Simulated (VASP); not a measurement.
Set up this calculation in VASP 6.6.1, as the native input.

```
Task                   : single point
Functional             : PBE
Potentials or basis    : VASP PAW PBE potentials, release 64 (Cu, F)
Cutoff                 : 520 eV
k mesh                 : 16 × 16 × 16
Occupations            : gaussian, width 0.1 eV
Spin                   : collinear spin, typed start
Starting moments       : [0.61, 0.25, 0.25] μB
Dipole correction      : no
Further INCAR settings : ALGO = Normal; EDIFF = 1e-07; NBANDS = 24
```

The structure of CuF2 lies in POSCAR:

```
CuF2
1.0
    0.0000000000      2.5911497746      2.5911497746
    2.5911497746      0.0000000000      2.5911497746
    2.5911497746      2.5911497746      0.0000000000
Cu F
1 2
Direct
    0.0000000000      0.0000000000      0.0000000000
    0.7500000000      0.7500000000      0.7500000000
    0.5000000000      0.5000000000      0.5000000000
```

The cell was built by a generator and needn't be a form met in nature.

The cell isn't the ideal one: species swapped into the Cu2Se type (F-43m, No. 216).

One way to write it, as run:

INCAR

```
PREC = Accurate
ENCUT = 520
EDIFF = 1E-7
ISMEAR = 0
SIGMA = 0.1
LREAL = False
LASPH = True
NELM = 150
ALGO = Normal
ISIF = 2
LWAVE = False
LCHARG = True
ISPIN = 2
MAGMOM = 0.61 0.25 0.25
LORBIT = 11
LMAXMIX = 4
GGA = PE
LELF = True
LVHAR = True
NBANDS = 24
```

KPOINTS

```
Automatic mesh
0
Gamma
  16 16 16
```

Potentials or basis: VASP PAW PBE potentials, release 64 (Cu, F).

The run is started by

```sh
$ cat potpaw_PBE.64/Cu/POTCAR potpaw_PBE.64/F/POTCAR > POTCAR
$ mpirun -np 1 vasp_std > vasp.out
```

It gave:

```
Pressure                                              : -0.1 GPa
Band gap on the k mesh                                : none (metal or under the smearing width)
Net moment                                            : 1.00 μB per cell
Site moments                                          : Cu +0.55; F +0.20, +0.24 μB
Valence electrons inside the program's atomic spheres : Cu 9.45; F 6.01, 6.00
```

Caveat: a cell with one magnetic atom can't hold antiferromagnetic order, which such compounds often take; semilocal functionals often make such compounds metallic where correlation or magnetic order opens a gap, which also shifts bond lengths.

Run time: 6.1 min on 1 thread of AMD EPYC 7R13 Processor (Zen 3) (shared host), peak memory 0.27 GiB.
